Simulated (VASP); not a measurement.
Consider the following.

```xyz
4
Lattice="1.2285 -2.1278 0.0000 1.2285 2.1278 0.0000 0.0000 0.0000 6.6485" Properties=species:S:1:pos:R:3 pbc="T T T"
C      0.0000     0.0000     1.6621
C      0.0000     0.0000     4.9864
C      1.2285     0.7093     1.6621
C      1.2285    -0.7093     4.9864
```

Method: r2SCAN+rVV10, VASP's PBE PAW potentials (set 64) (plane waves; VASP). Settings: 520 eV cut-off, 11×11×4 Γ-centred mesh, tetrahedra with Blöchl corrections, potentials C.

Tabulate the total density of states (states/eV per cell) against energy (eV; zero at the valence-band maximum or, without a gap, the Fermi level).

(E (eV), DOS (states/eV)): (-9.98, 0.75); (-9.74, 0.71); (-9.50, 0.69); (-9.26, 0.72); (-9.02, 0.73); (-8.90, 0.74); (-8.66, 0.75); (-8.42, 0.80); (-8.18, 0.93); (-7.94, 1.02); (-7.70, 1.17); (-7.46, 1.27); (-7.22, 1.33); (-6.98, 1.33); (-6.74, 1.73); (-6.62, 1.84); (-6.38, 2.01); (-6.14, 1.88); (-5.90, 1.36); (-5.66, 0.80); (-5.42, 0.79); (-5.18, 1.52); (-4.94, 1.54); (-4.70, 1.35); (-4.46, 1.28); (-4.34, 1.24); (-4.10, 1.15); (-3.86, 1.14); (-3.62, 1.09); (-3.38, 1.11); (-3.14, 1.04); (-2.90, 1.04); (-2.66, 0.82); (-2.42, 0.79); (-2.18, 0.86); (-2.06, 0.90); (-1.82, 0.87); (-1.58, 0.64); (-1.34, 0.49); (-1.10, 0.40); (-0.86, 0.33); (-0.62, 0.29); (-0.38, 0.19); (-0.14, 0.13); (0.10, 0.00); (0.22, 0.00); (0.46, 0.00); (0.70, 0.00); (0.94, 0.00); (1.18, 0.00); (1.42, 0.17); (1.66, 0.29); (1.90, 0.34); (2.14, 0.60); (2.38, 0.92); (2.50, 0.84); (2.74, 0.90); (2.98, 0.74); (3.22, 0.68); (3.46, 0.59)
The empty stretch from 0.10 to 1.18 eV is an artefact of the k-mesh, not a band gap: graphite is a semimetal whose bands touch near K, and an 11×11 Γ-centred mesh has no point there. The Fermi level used as zero therefore sits at the top of the filled states on this mesh, below the true touching point.
Within 2 eV below the Fermi level the largest weight inside VASP's projection spheres is C p.

The compound is C in the graphite structure. It was relaxed first.
